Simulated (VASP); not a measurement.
```
Rh3Ta
1.0
    3.86978     0.00000     0.00000
    0.00000     3.86978     0.00000
    0.00000     0.00000     3.86978
Ta Rh
1 3
Direct
  0.00000   0.00000   0.00000
  0.00000   0.50000   0.50000
  0.50000   0.00000   0.50000
  0.50000   0.50000   0.00000
```

The base run (VASP): PBE GGA, plane waves, VASP's PBE PAW potentials (set 64). Numerical set-up: 400 eV cut-off, 7×7×7 Γ-centred mesh, first-order Methfessel-Paxton smearing of 0.10 eV, potentials Ta_pv Rh_pv.

The base run took about 20 core-seconds. The timings are rough (shared machines, no repeats); factors under 2 mean little.

The base run's pressure lies -0.96 GPa from that at 800 eV (Pulay error).

```csv
setting,cost over the base run,electronic steps,pressure (GPa)
base run,reference,13,3.85
IVDW = 11,within a factor of 2,13,-5.28
GGA = 91,within a factor of 2,13,5.21
"AGGAC = 0.0, GGA = BO, LUSE_VDW = .TRUE., PARAM1 = 0.1833333333, PARAM2 = 0.22",about 2 times,12,3.75
"GGA removed, LMIXTAU = .TRUE., METAGGA = R2SCAN",about 6 times,16,-0.73
"GGA removed, LMIXTAU = .TRUE., METAGGA = TPSS",about 7 times,16,0.57
"GGA removed, LMIXTAU = .TRUE., METAGGA = SCAN",…,…,…
```

### Question
Complete the blanks.

### Answer

- GGA removed, LMIXTAU = .TRUE., METAGGA = SCAN, cost over the base run: about 8 times
- GGA removed, LMIXTAU = .TRUE., METAGGA = SCAN, electronic steps: 22
- GGA removed, LMIXTAU = .TRUE., METAGGA = SCAN, pressure (GPa): -5.98

Left out are runs that failed, have no time on record or changed the cell.

The structure comes from a computed database's TaRh3 entry (Pm-3m); how it stands against other phases isn't given here. The cell was not relaxed at this level.
